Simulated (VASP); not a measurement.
Here is the system:

```
CELL_PARAMETERS angstrom
      0.00000     1.90000     1.90000
      1.90000     0.00000     1.90000
      1.90000     1.90000     0.00000
ATOMIC_POSITIONS crystal
  Rh 0.00000 0.00000 0.00000
```

All values below come from r2SCAN meta-GGA, VASP's PBE PAW potentials (set 64) (plane waves; VASP). Settings: 480 eV cut-off, 20×20×20 Γ-centred mesh, first-order Methfessel-Paxton smearing of 0.10 eV, potentials Rh_pv.

Stress in GPa, positive for a compressed cell; the cube axes lie along x, y and z, and the ions stay on their sites.

```json
[
 {"strain": "none", "σxx": "1.16", "σyy": "1.16", "σzz": "1.16"},
 {"strain": "εxx = +0.5 %, εyy = +0.5 %", "σxx": "-2.05", "σyy": "-2.05", "σzz": "-0.82"},
 {"strain": "εxx = -0.5 %, εyy = -0.5 %", "σxx": "4.57", "σyy": "4.57", "σzz": "3.25"},
 {"strain": "εxx = +1.0 %, εyy = +1.0 %", "σxx": "-5.07", "σyy": "-5.07", "σzz": "-2.69"},
 {"strain": "εxx = -1.0 %, εyy = -1.0 %", "σxx": "8.18", "σyy": "8.18", "σzz": "5.46"},
 {"strain": "εxx = +1.5 %, εyy = +1.5 %", "σxx": "-7.90", "σyy": "-7.90", "σzz": "-4.47"},
 {"strain": "εxx = -1.5 %, εyy = -1.5 %", "σxx": "12.02", "σyy": "12.02", "σzz": "7.79"},
 {"strain": "εxx = +2.0 %, εyy = +2.0 %", "σxx": "-10.56", "σyy": "-10.56", "σzz": "-6.17"},
 {"strain": "εxx = -2.0 %, εyy = -2.0 %", "σxx": "16.10", "σyy": "16.10", "σzz": "10.22"}
]
```

Question: Fit C11 and C12 to these rows, and predict the stress for εxx = +3.0 %, εyy = +3.0 %.

Answer: Least squares on Δσ_i = −C11 ε_i − C12 (ε_j + ε_k) over all components shown gives C11 = 461 GPa and C12 = 205 GPa, and so σxx, σyy, σzz = -18.79, -18.79, -11.11 GPa. The run gave -15.38, -15.38, -9.30 GPa; the difference holds the non-linear terms and numerical noise.

Left out are shears, moved atoms, failed runs and, from the fit, strains over 2.5 %.

The compound is Rh in the fcc structure. The cell was not relaxed at this level.
